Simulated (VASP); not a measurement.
Calculation: rev-vdW-DF2, VASP's PBE PAW potentials (set 64) (plane waves; VASP).

VASP ran on this input.

### KPOINTS
```
k-points along high-symmetry lines
10
Line-mode
Reciprocal
  0.000000   0.000000   0.000000 ! GAMMA
  0.000000   0.500000   0.000000 ! M

  0.000000   0.500000   0.000000 ! M
 -0.333333   0.666667   0.000000 ! K

 -0.333333   0.666667   0.000000 ! K
  0.000000   0.000000   0.000000 ! GAMMA

  0.000000   0.000000   0.000000 ! GAMMA
  0.000000   0.000000   0.500000 ! A

  0.000000   0.000000   0.500000 ! A
  0.000000   0.500000   0.500000 ! L

  0.000000   0.500000   0.500000 ! L
 -0.333333   0.666667   0.500000 ! H

 -0.333333   0.666667   0.500000 ! H
  0.000000   0.000000   0.500000 ! A

  0.000000   0.500000   0.500000 ! L
  0.000000   0.500000   0.000000 ! M

 -0.333333   0.666667   0.500000 ! H
 -0.333333   0.666667   0.000000 ! K
```

### POSCAR
```
MgB2
1
    1.5384498876    -2.6646728790     0.0000000000
    1.5384498876     2.6646728790     0.0000000000
    0.0000000000     0.0000000000     3.4783160248
Mg B
1 2
Direct
  0.0000000000   0.0000000000   1.0000000000
  0.3333330000   0.6666670000   0.5000000000
  0.6666670000   0.3333330000   0.5000000000
```

### INCAR
```
SYSTEM = MgB2
PREC = Accurate; ENCUT = 520; LREAL = .False.
LASPH = .True.; ICHARG = 11
EDIFF = 1E-7; NELM = 100; ALGO = Normal
ISMEAR = 0; SIGMA = 0.05
GGA = MK; LUSE_VDW = .True.; AGGAC = 0.0
PARAM1 = 0.1234568; PARAM2 = 0.7114; ZAB_VDW = -1.8867
LWAVE = .False.; LCHARG = .False.; LORBIT = 11
```

POTCAR, in this order: Mg B (PBE.64 set). Program: vasp_std. Read from the step before: CHGCAR.

The run wrote:

OSZICAR:
```
       N       E                     dE             d eps       ncg     rms          rms(c)
DAV:   1     0.796596253659E+01    0.79660E+01   -0.38386E+03  1552   0.831E+02
DAV:   2    -0.119844317287E+02   -0.19950E+02   -0.18808E+02  2112   0.102E+02
DAV:   3    -0.122301999572E+02   -0.24577E+00   -0.24032E+00  1752   0.136E+01
DAV:   4    -0.122307314078E+02   -0.53145E-03   -0.52863E-03  2200   0.571E-01
DAV:   5    -0.122307323053E+02   -0.89751E-06   -0.89700E-06  1912   0.164E-02
DAV:   6    -0.122307323102E+02   -0.49221E-08   -0.53010E-08  2200   0.899E-04
   1 F= -.12230732E+02 E0= -.12229812E+02  d E =-.184156E-02
```

**OUTCAR**
```
 val. band max:        5.8143535359   @ k =   0.0000   0.0000   0.2222

 cond. band min:       5.8679233969   @ k =  -0.0370   0.0741   0.5000



 k-point     1 :       0.0000    0.0000    0.0000
  band No.  band energies     occupation
      1      -7.1115      2.00000
      2       2.5022      2.00000
      3       5.6571      2.00000
      4       5.6572      2.00000
      5       7.2439      0.00000
      6      11.6540      0.00000
      7      11.6541      0.00000
      8      13.5052      0.00000

 k-point     2 :       0.0000    0.0556    0.0000
  band No.  band energies     occupation
      1      -7.0577      2.00000
      2       2.5544      2.00000
      3       5.3755      2.00000
      4       5.5249      2.00000
      5       7.2891      0.00000
      6      11.6327      0.00000
      7      11.8952      0.00000
      8      13.6204      0.00000

 k-point     3 :       0.0000    0.1111    0.0000
  band No.  band energies     occupation
      1      -6.8968      2.00000
      2       2.7106      2.00000
      3       4.6336      2.00000
      4       5.1860      2.00000
      5       7.4310      0.00000
      6      11.4913      0.00000
      7      12.5585      0.00000
      8      13.9724      0.00000

 k-point     4 :       0.0000    0.1667    0.0000
  band No.  band energies     occupation
      1      -6.6295      2.00000
      2       2.9692      2.00000
      3       3.6265      2.00000
      4       4.7509      2.00000
      5       7.6693      0.00000
      6      11.2184      0.00000
      7      13.5271      0.00000
      8      13.8018      0.00000

 k-point     5 :       0.0000    0.2222    0.0000
  band No.  band energies     occupation
      1      -6.2574      2.00000
      2       2.5031      2.00000
      3       3.3265      2.00000
      4       4.3064      2.00000
      5       7.9918      0.00000
      6      10.9052      0.00000
      7      12.7998      0.00000
      8      14.7024      0.00000
...
```

The density is held fixed in this step, so its total energy and stress have no physical meaning. The Fermi level and occupations come from the k-points of the path alone, so they aren't the true filling either. The printed band edges are no gap: MgB2 is a metal, with holes in the boron σ bands at Γ.

The compound is MgB2 in the AlB2 type structure. It was relaxed first.
